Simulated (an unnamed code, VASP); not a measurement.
## One calculation of Na3BiAu, two programs

```xyz
5
Lattice="5.4889 0.0000 0.0000 0.0000 5.4889 0.0000 0.0000 0.0000 5.4889" Properties=species:S:1:pos:R:3 pbc="T T T"
Na    2.7444    2.7444    0.0000
Na    0.0000    2.7444    2.7444
Na    2.7444    0.0000    2.7444
Bi    0.0000    0.0000    0.0000
Au    2.7444    2.7444    2.7444
```

Change from the starting cell: species swapped into the Tm3InN type (Pm-3m, No. 221).

Alike in both runs: functional PBE; k mesh 4 × 4 × 4; occupations gaussian, width 0.1 eV; no spin polarisation.

The unnamed code relaxed the structure, and its values are those at the end. VASP's run is a single point on that final structure, the one shown.

```csv
,VASP,unnamed code
version,VASP 6.6.1,unnamed code
potentials or method,"VASP PAW PBE potentials, release 64 (Na_pv, Bi_d, Au)","scalar-relativistic, plane waves, PAW"
plane-wave cutoff (eV),520,420
valence electrons in the cell,47,61
```

```tsv
	VASP	unnamed code	unnamed code less VASP
gap on the k mesh at the Fermi level (eV)	none	none	-
pressure (GPa)	0.0	0.0	+0.01
```

A gap of «none» marks a metal or a gap that the smearing closes. The functional is the same, so the differences come from potentials, cutoffs and numerics. The two sets of potentials don't hold the same shells in valence.

Caveats: spin-orbit coupling is left out, which moves the levels of the heavy elements.

Cost of the runs:

|  | unnamed code | VASP |
| --- | --- | --- |
| wall time | 13 s | not given |
| run on | 1 thread | 1 core |
| processor | Intel Xeon 6975P-C (Granite Rapids) | Intel Xeon 6975P-C (Granite Rapids) |
| launch command | `dft run input.yaml --threads 1 --pin off --max-ram 2048MiB --backend cpu --events-out ev --progress --plain --runs-dir out` | `mpirun -np 1 vasp_std > vasp.out` |

Each time is that of a single run on a host shared with other jobs, which can slow it. The unnamed code's time covers its whole relaxation, of 8 steps. The unnamed code was a development build.
